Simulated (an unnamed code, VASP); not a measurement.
# Al2Os (Al-Os-Al stack, (111) layers) in two plane-wave programs, part 2 of 2

One calculation is typed for both programs; each brings its own data sets. How far apart do they land? The structure shown is the end of the unnamed-code relaxation below.

VASP 6.6.1 and the unnamed code.

So far. Step 3 (VASP: single point, LDA, pair 1): The run ends at a pressure of 0.09 GPa, with forces up to 0.021 eV/Å.

### 4. Differences

Known differences besides the potentials themselves: the unnamed code cuts the interaction across the vacuum, VASP repeats the sheet with a dipole correction (LDIPOL); the data sets hold 22 valence electrons in the unnamed code (on its PAW soft_1 files) and 14 in VASP; the cutoff is 420 eV in the unnamed code and 520 eV in VASP; VASP's log shows a relativistic correction to its local exchange, the unnamed code's none. Total energies have different zeros and are not compared.

The largest component of a force difference here is 21 meV/Å. Where the cell holds vacuum, a pressure given here is an average over it and none of the material.

### 5. The unnamed code: relaxation, LDA

This run makes the geometry at which the two programs are then compared.

The structure compared here is the end of the unnamed-code relaxation.

input.yaml

```yaml
crystal:
  lattice:
    - [2.764902986, 0.0, 0.0]
    - [-1.382451493, 2.3944762249, 0.0]
    - [0.0, 0.0, 32.6490652006]
  atoms:
    - { symbol: Al, position: [0.0, 0.0, 0.1742679601] }
    - { symbol: Os, position: [0.3333333333, 0.6666666667, 0.2362170234] }
    - { symbol: Al, position: [0.6666666667, 0.3333333333, 0.2981660868] }
  periodic: [true, true, false]
kpoints:
  mp_grid: { grid: [12, 12, 1] }
hamiltonian:
  xc: lda
  pseudopotentials: { kind: paw, paw: { folder: soft_1 }, xc_functional: pbe }
scf:
  occupations: { method: methfessel_paxton, width: 0.2 }
output:
  forces: true
  stress: true
  eigenvalues: true
relax:
  adjacent_minimum: "off"
  f_tol: 0.001
  max_steps: 60
  cell: { stress_2d_tol: 0.002 }
```

Started as:

```bash
$ dft run input.yaml --threads 4 --pin off --max-ram 12288MiB --backend cpu --events-out ev --progress --plain --runs-dir out
```

Numbers of over 12 decimals in the logs are rounded to 6 here.

What it wrote:

```text
[...]
Crystal: 3 atoms, lattice volume = 216.153 Å³
Basis set: ecut = 420 eV, 4225 PW (Γ)
Bands: 15, of which v1, the nominal top of the filled ones, is band 11 counted from 1 (10 counted from 0)
Symmetry: 12 space group operations
[...]
k-points: 19 of 144
[...]
--- Relaxed structure (5 steps of the walk, 4 accepted, 1 SCFs on fresh bases) ---
[...]
cell:  # Å, volume = 216.3828 Å³
    - [2.766373, 0.0, 0]
    - [-1.383186, 2.395749, 0]
    - [0, 0, 32.6490652006]
  atoms:
    - { symbol: Al, position: [0, 0, 0.174349] }
    - { symbol: Os, position: [0.333333, 0.666667, 0.236217] }
    - { symbol: Al, position: [0.666667, 0.333333, 0.298085] }
[key lines of the parts left out:]
SCF converged after 6 iterations
Free energy (F): -12144.778778 eV
Fermi energy:    -4.258542 eV
P = ½ c Tr σ = 0.0003 N/m
```

It took 8.7 s on 4 threads of Arm Neoverse V1, shared host; peak memory 0.48 GiB.

### 6. VASP: single point, LDA, pair 2

The same cell, functional (in two slightly different forms), mesh and smearing now go to VASP, with its own data sets.

INCAR

```
SYSTEM = Al2Os
PREC = Accurate
ENCUT = 520
EDIFF = 1E-06
NELM = 120
ISMEAR = 1
SIGMA = 0.2
LREAL = .FALSE.
ALGO = Normal
GGA = PW92
NBANDS = 13
LASPH = .TRUE.
LORBIT = 11
LWAVE = .FALSE.
LCHARG = .FALSE.
ISIF = 2
LDIPOL = .TRUE.
IDIPOL = 3
DIPOL = 0.5 0.5 0.236
LVHAR = .TRUE.
GGA_COMPAT = .FALSE.
NELMDL = -8
KPAR = 2
```

POSCAR

```
Al2Os
1.0
    2.7663729097      0.0000000000      0.0000000000
   -1.3831864548      2.3957492161      0.0000000000
    0.0000000000      0.0000000000     32.6490652006
Al Os
2 1
Direct
    1.0000000000      0.0000000000      0.1743486352
    0.6666666666      0.3333333334      0.2980854116
    0.3333333333      0.6666666667      0.2362170234
```

KPOINTS

```
Automatic mesh
0
Gamma
12 12 1
0 0 0
```

Potentials, in the order of the species: Al and Os (LDA family, release 64).

Started as:

```bash
$ mpirun -np 2 vasp_std
```

What it wrote:

```text
[banner, memory and clock lines left out]
running    2 mpi-ranks, on    1 nodes
[...]
[... a notice as in an earlier step ...]

 LDA part: xc-table for (Slater(with rela. corr.)+PW92), standard interpolation
 POSCAR, INCAR and KPOINTS ok, starting setup
[...]
entering main loop
       N       E                     dE             d eps       ncg     rms          rms(c)
DAV:   1     0.783234659300E+02    0.78323E+02   -0.45441E+03   494   0.761E+02
DAV:   2    -0.140715814575E+02   -0.92395E+02   -0.84480E+02   855   0.157E+02
DAV:   3    -0.216540898214E+02   -0.75825E+01   -0.71047E+01   614   0.492E+01
DAV:   4    -0.218663705675E+02   -0.21228E+00   -0.21163E+00   655   0.107E+01
[...]
DAV:  23    -0.205464056066E+02   -0.20196E-05   -0.71747E-08   367   0.907E-04    0.154E-04
DAV:  24    -0.205464068774E+02   -0.12707E-05   -0.35915E-08   377   0.500E-04    0.198E-04
DAV:  25    -0.205464071623E+02   -0.28497E-06   -0.45107E-09   382   0.284E-04
   1 F= -.20546407E+02 E0= -.20546438E+02  d E =0.931812E-04
```

OUTCAR, selected parts (step 6):

```text
  Total        0.1466275      0.1466275      0.0642837      0.0000000      0.0000000      0.0000000
  in kB        1.0856834      1.0856834      0.4759801      0.0000000      0.0000000      0.0000000
  external PRESSURE =       0.8824490 kB  Pullay stress =       0.0000000 kB

 POSITION                                       TOTAL-FORCE (eV/Angst)
 -----------------------------------------------------------------------------------
      0.00000      0.00000      5.69232        -0.000000      0.000000     -0.021035
      1.38319      0.79858      9.73221         0.000000     -0.000000      0.021035
     -0.00000      1.59717      7.71226        -0.000000      0.000000      0.000000
 -----------------------------------------------------------------------------------
    total drift:                               -0.000000      0.000000      0.000005

  FREE ENERGIE OF THE ION-ELECTRON SYSTEM (eV)
  ---------------------------------------------------
  free  energy   TOTEN  =       -20.5464071623 eV

  energy  without entropy=      -20.5465003436  energy(sigma->0) =      -20.54643822

[... 1 part as in an earlier step ...]

[... 2 further parts left out ...]
[key lines of the parts left out:]
E-fermi :  -1.5515
```

The run ends at a pressure of 0.09 GPa, with forces up to 0.021 eV/Å.

### 7. Side by side

What differs besides the data sets and the points named for the pairs above, as far as they apply: the data sets hold 22 valence electrons in the unnamed code (on its PAW soft_1 files) and 14 in VASP. Total energies have different zeros and are not compared.

The largest component of a force difference here is 21 meV/Å. Where the cell holds vacuum, a pressure given here is an average over it and none of the material.

### 8. Summary of results

```yaml
r_m_s_force_difference_single_point_lda_pair_1: 10 meV/Å
r_m_s_force_difference_single_point_lda_pair_2: 9.9 meV/Å
```

In words: The r.m.s. force difference is 10 meV/Å (single point, LDA, pair 1), within the 12 meV/Å picked in this series as the mark of a large difference. The data sets hold unlike numbers of valence electrons (22 in the unnamed code and 14 in VASP), so part of the differences may come from the potentials. How closely two codes agree says nothing of how well the functional describes the real material.

[Lines on the potential files, build, host, timing and source positions are cut from VASP's logs without a mark.]

[Logs are printed without paths, hosts, clocks, repeated set-up lines and the standing remarks that a program may print on its own settings, such as how far it seeks lower states.]

[Hosts, paths, dates, database ids (printed as entryN), source tags and the programs' standing remarks are cut or masked in the printed files.]

[VASP runs that did not converge can be left out without a line of their own.]
